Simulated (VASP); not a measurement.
These are PBE GGA, VASP's PBE PAW potentials (set 64) (plane waves; VASP) values and carry that method's errors.

Input for VASP

KPOINTS:
```
kpoints
0
gamma
  8 8 8
```

### POSCAR
```
FeO
4.41660
  1.0000000000   0.5000000000   0.5000000000
  0.5000000000   1.0000000000   0.5000000000
  0.5000000000   0.5000000000   1.0000000000
Fe O
2 2
Cart
  0.0000000000   0.0000000000   0.0000000000
  1.0000000000   1.0000000000   1.0000000000
  0.5000000000   0.5000000000   0.5000000000
  1.5000000000   1.5000000000   1.5000000000
```

### INCAR
```
! general
SYSTEM  = FeO
PREC    = Accurate
ENCUT   = 520
LREAL   = .FALSE.
LASPH   = .TRUE.

! electronic loop
EDIFF   = 1E-6
NELM    = 100
ALGO    = Normal
LMAXMIX = 4

! smearing
ISMEAR  = 0
SIGMA   = 0.05

! functional
GGA     = PE

! spin
ISPIN   = 2
MAGMOM  = 4.0 4.0 0.0 0.0

! ions
ISIF    = 2

! output
LWAVE   = .FALSE.
LCHARG  = .FALSE.
LORBIT  = 10
```

POTCAR, in this order: Fe O (PBE.64 set). Program: vasp_std.

The run wrote:

### OSZICAR
```
       N       E                     dE             d eps       ncg     rms          rms(c)
DAV:   1     0.242413757838E+03    0.24241E+03   -0.13827E+04  5824   0.154E+03
DAV:   2    -0.389906374717E+01   -0.24631E+03   -0.22609E+03  5852   0.340E+02
DAV:   3    -0.346918418233E+02   -0.30793E+02   -0.29212E+02  7074   0.136E+02
DAV:   4    -0.356666839936E+02   -0.97484E+00   -0.97142E+00  6232   0.269E+01
DAV:   5    -0.356867308232E+02   -0.20047E-01   -0.20035E-01  6814   0.352E+00    0.212E+01
DAV:   6    -0.314525662766E+02    0.42342E+01   -0.45708E+01  8138   0.928E+01    0.275E+01
DAV:   7    -0.297170439977E+02    0.17355E+01   -0.78245E+00  7958   0.579E+01    0.120E+01
DAV:   8    -0.297879506592E+02   -0.70907E-01   -0.11503E+00  6522   0.855E+00    0.759E+00
DAV:   9    -0.297607742035E+02    0.27176E-01   -0.25806E-01  9466   0.932E+00    0.239E+00
DAV:  10    -0.297458767626E+02    0.14897E-01   -0.12982E-01  7662   0.732E+00    0.462E-01
DAV:  11    -0.297461709890E+02   -0.29423E-03   -0.25802E-02  8398   0.158E+00    0.119E-01
DAV:  12    -0.297463232040E+02   -0.15222E-03   -0.76687E-04  6134   0.254E-01    0.699E-02
DAV:  13    -0.297463336306E+02   -0.10427E-04   -0.12970E-04  8304   0.135E-01    0.337E-02
DAV:  14    -0.297463460487E+02   -0.12418E-04   -0.35490E-05  6774   0.807E-02    0.214E-02
DAV:  15    -0.297463477972E+02   -0.17485E-05   -0.20587E-06  4924   0.245E-02    0.118E-02
DAV:  16    -0.297463485188E+02   -0.72166E-06   -0.25967E-06  4284   0.287E-02
   1 F= -.29746349E+02 E0= -.29744285E+02  d E =-.412693E-02  mag=     8.0061
```

File OUTCAR:
```
------------------------ aborting loop because EDIFF is reached ----------------------------------------
  FORCE on cell =-STRESS in cart. coord.  units (eV):
  Direction    XX          YY          ZZ          XY          YZ          ZX
  --------------------------------------------------------------------------------------
  Total       -3.1238882     -3.1238882     -3.1238882      0.0226077      0.0226077      0.0226077
  in kB     -116.1908304   -116.1908304   -116.1908304      0.8408779      0.8408779      0.8408779
  external PRESSURE =    -116.1908304 kB  Pullay stress =       0.0000000 kB
  volume of cell :       43.08
      direct lattice vectors                 reciprocal lattice vectors
     4.416600000  2.208300000  2.208300000     0.339627768 -0.113209256 -0.113209256
     2.208300000  4.416600000  2.208300000    -0.113209256  0.339627768 -0.113209256
     2.208300000  2.208300000  4.416600000    -0.113209256 -0.113209256  0.339627768
 POSITION                                       TOTAL-FORCE (eV/Angst)
 -----------------------------------------------------------------------------------
      0.00000      0.00000      0.00000         0.000000     -0.000000     -0.000000
      4.41660      4.41660      4.41660         0.000000      0.000000     -0.000000
      2.20830      2.20830      2.20830         0.000000     -0.000000     -0.000000
      6.62490      6.62490      6.62490        -0.000000      0.000000      0.000000
 -----------------------------------------------------------------------------------
    total drift:                                0.000000     -0.000000     -0.000000
  FREE ENERGIE OF THE ION-ELECTRON SYSTEM (eV)
  ---------------------------------------------------
  free  energy   TOTEN  =       -29.7463485188 eV

  energy  without entropy=      -29.7422215904  energy(sigma->0) =      -29.74428505

 total charge

# of ion       s       p       d       tot
------------------------------------------
    1        0.269   0.312   6.040   6.621
    2        0.269   0.312   6.040   6.621
    3        1.557   3.400   0.000   4.957
    4        1.557   3.400   0.000   4.957
--------------------------------------------------
tot          3.652   7.424  12.079  23.155

 magnetization (x)

# of ion       s       p       d       tot
------------------------------------------
    1        0.027   0.020   3.583   3.630
    2        0.027   0.020   3.583   3.630
    3        0.027   0.261   0.000   0.288
    4        0.027   0.261   0.000   0.288
--------------------------------------------------
tot          0.109   0.560   7.166   7.835
```
(Selected blocks of OUTCAR.)

**OUTCAR**
```
 val. band max:        5.4208906490   @ k =  -0.2500   0.3750   0.1250

 cond. band min:       5.4378551441   @ k =   0.3750   0.1250   0.0000


 Fermi energy:         5.4343123129

 spin component 1

 k-point     1 :       0.0000    0.0000    0.0000
  band No.  band energies     occupation
      1     -14.7112      1.00000
      2     -13.7124      1.00000
      3      -2.7190      1.00000
      4      -0.7948      1.00000
      5      -0.7948      1.00000
      6       1.6229      1.00000
      7       1.6251      1.00000
      8       1.6251      1.00000
      9       1.7607      1.00000
     10       1.7607      1.00000
     11       1.8922      1.00000
     12       1.8922      1.00000
     13       1.8924      1.00000
     14       2.3182      1.00000
     15       2.3182      1.00000
     16       2.8523      1.00000
     17       4.8771      1.00000
     18       4.8771      1.00000
     19       5.1513      1.00000
     20       9.3359      0.00000
     21      13.2185      0.00000
     22      17.4607      0.00000

 k-point     2 :       0.1250   -0.0000   -0.0000
  band No.  band energies     occupation
      1     -14.5917      1.00000
      2     -13.7008      1.00000
      3      -2.4780      1.00000
      4      -0.7885      1.00000
      5      -0.7358      1.00000
      6       0.3712      1.00000
      7       1.0246      1.00000
      8       1.0625      1.00000
      9       1.6261      1.00000
     10       1.7813      1.00000
     11       2.1825      1.00000
     12       2.2556      1.00000
     13       2.3091      1.00000
     14       2.5149      1.00000
     15       2.8033      1.00000
     16       2.8967      1.00000
     17       4.2667      1.00000
     18       4.7492      1.00000
     19       6.1461      0.00000
     20      10.1482      0.00000
     21      13.0840      0.00000
     22      16.3021      0.00000

 k-point     3 :       0.2500   -0.0000   -0.0000
...
```

The moments were started parallel, and other spin orders were not tried in this run.

The compound is rock salt FeO in the four-atom cell that fits the AFM-II order, but this run is ferromagnetic, which is not FeO's ground state. It ended metallic: the band edges printed above are only the mesh's levels next to the Fermi energy, not a gap. The cell was not relaxed at this level. The run is one of a series of settings (MAGMOM = 4.0 4.0 0.0 0.0 against the base run), some of them coarse on purpose.
